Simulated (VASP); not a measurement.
Level of theory: PBE GGA, VASP's PBE PAW potentials (set 64) (plane waves; VASP 6.6.1).

VASP ran on this input.

INCAR:
```
LMAXMIX = 4   # l cut-off of mixed one-centre charges
ISMEAR = 0
EDIFF = 1E-7   # SCF stop (eV)
NELM = 100
PREC = Accurate
LOPTICS = .TRUE.
GGA = PE
LWAVE = .FALSE.
NBANDS = 27
SYSTEM = Sr
CSHIFT = 0.1
LREAL = .FALSE.
LASPH = .TRUE.   # aspherical one-centre terms
NEDOS = 1001   # DOS grid
SIGMA = 0.01
LCHARG = .FALSE.
ENCUT = 400
ALGO = Normal
```

File KPOINTS:
```
kpoints
0
Gamma
  17 17 17
0 0 0
```

File POSCAR:
```
Sr
1
    0.0000000000     3.0092282543     3.0092282543
    3.0092282543     0.0000000000     3.0092282543
    3.0092282543     3.0092282543     0.0000000000
Sr
1
Direct
  0.0000000000   0.0000000000   0.0000000000
```

POTCAR, in this order: Sr_sv (PBE.64 set). Program: vasp_std.

Output of the run:

OSZICAR:
```
       N       E                     dE             d eps       ncg     rms          rms(c)
DAV:   1     0.384000011749E+02    0.38400E+02   -0.34575E+03  8926   0.262E+02
DAV:   2    -0.566888936183E+00   -0.38967E+02   -0.37797E+02 11279   0.854E+01
DAV:   3    -0.161316654474E+01   -0.10463E+01   -0.10353E+01 11288   0.105E+01
DAV:   4    -0.163550279368E+01   -0.22336E-01   -0.22319E-01 10688   0.128E+00
DAV:   5    -0.163587150031E+01   -0.36871E-03   -0.36870E-03 10450   0.146E-01    0.112E+01
DAV:   6    -0.163586212248E+01    0.93778E-05   -0.62415E-03 11111   0.355E-01    0.631E+00
DAV:   7    -0.163599290599E+01   -0.13078E-03   -0.10359E-02 11034   0.456E-01    0.272E-01
DAV:   8    -0.163592934444E+01    0.63562E-04   -0.45012E-04 13447   0.735E-02    0.652E-02
DAV:   9    -0.163594757647E+01   -0.18232E-04   -0.12189E-05 10351   0.146E-02    0.193E-02
DAV:  10    -0.163595664785E+01   -0.90714E-05   -0.30434E-06 12312   0.557E-03    0.314E-03
DAV:  11    -0.163595633699E+01    0.31086E-06   -0.97137E-08  9791   0.102E-03    0.147E-03
DAV:  12    -0.163595579291E+01    0.54408E-06   -0.56696E-08 11507   0.502E-04    0.522E-04
DAV:  13    -0.163595584594E+01   -0.53028E-07   -0.59062E-09  5383   0.260E-04
   1 F= -.16359558E+01 E0= -.16358661E+01  d E =-.179549E-03
 imaginary and real dielectric function
```

OUTCAR:
```
------------------------ aborting loop because EDIFF is reached ----------------------------------------
  FORCE on cell =-STRESS in cart. coord.  units (eV):
  Direction    XX          YY          ZZ          XY          YZ          ZX
  --------------------------------------------------------------------------------------
  Total       -0.0047068     -0.0047068     -0.0047068      0.0000000      0.0000000     -0.0000000
  in kB       -0.1383702     -0.1383702     -0.1383702      0.0000000      0.0000000     -0.0000000
  external PRESSURE =      -0.1383702 kB  Pullay stress =       0.0000000 kB
  volume of cell :       54.50
      direct lattice vectors                 reciprocal lattice vectors
     0.000000000  3.009228254  3.009228254    -0.166155558  0.166155558  0.166155558
     3.009228254  0.000000000  3.009228254     0.166155558 -0.166155558  0.166155558
     3.009228254  3.009228254  0.000000000     0.166155558  0.166155558 -0.166155558
 POSITION                                       TOTAL-FORCE (eV/Angst)
 -----------------------------------------------------------------------------------
      0.00000      0.00000      0.00000         0.000000     -0.000000     -0.000000
 -----------------------------------------------------------------------------------
    total drift:                               -0.000000     -0.000000     -0.000000
  FREE ENERGIE OF THE ION-ELECTRON SYSTEM (eV)
  ---------------------------------------------------
  free  energy   TOTEN  =        -1.6359558459 eV

  energy  without entropy=       -1.6357762973  energy(sigma->0) =       -1.63586607

 plasma frequency squared (from intraband transitions) (eV^2)
  --------------------------------------------------------------------------------------
       9.298      -0.000       0.000
      -0.000       9.298      -0.000
       0.000       0.000       9.298

 plasma frequency squared (from interband transitions, int dw w eps(2)(w)) (eV^2)
  --------------------------------------------------------------------------------------
     227.013       0.000      -0.000       0.000      -0.000      -0.000
      -0.000      -0.000     227.013       0.000       0.000       0.000
      -0.000       0.000       0.000      -0.000     227.013       0.000
```
(Selected blocks of OUTCAR.)

Sr is a metal here, with no gap. The intraband plasma frequency and the low-energy interband response are sensitive to the k-mesh at so small a smearing, and may not be converged on this one.

The compound is Sr in the fcc structure. It was relaxed first.
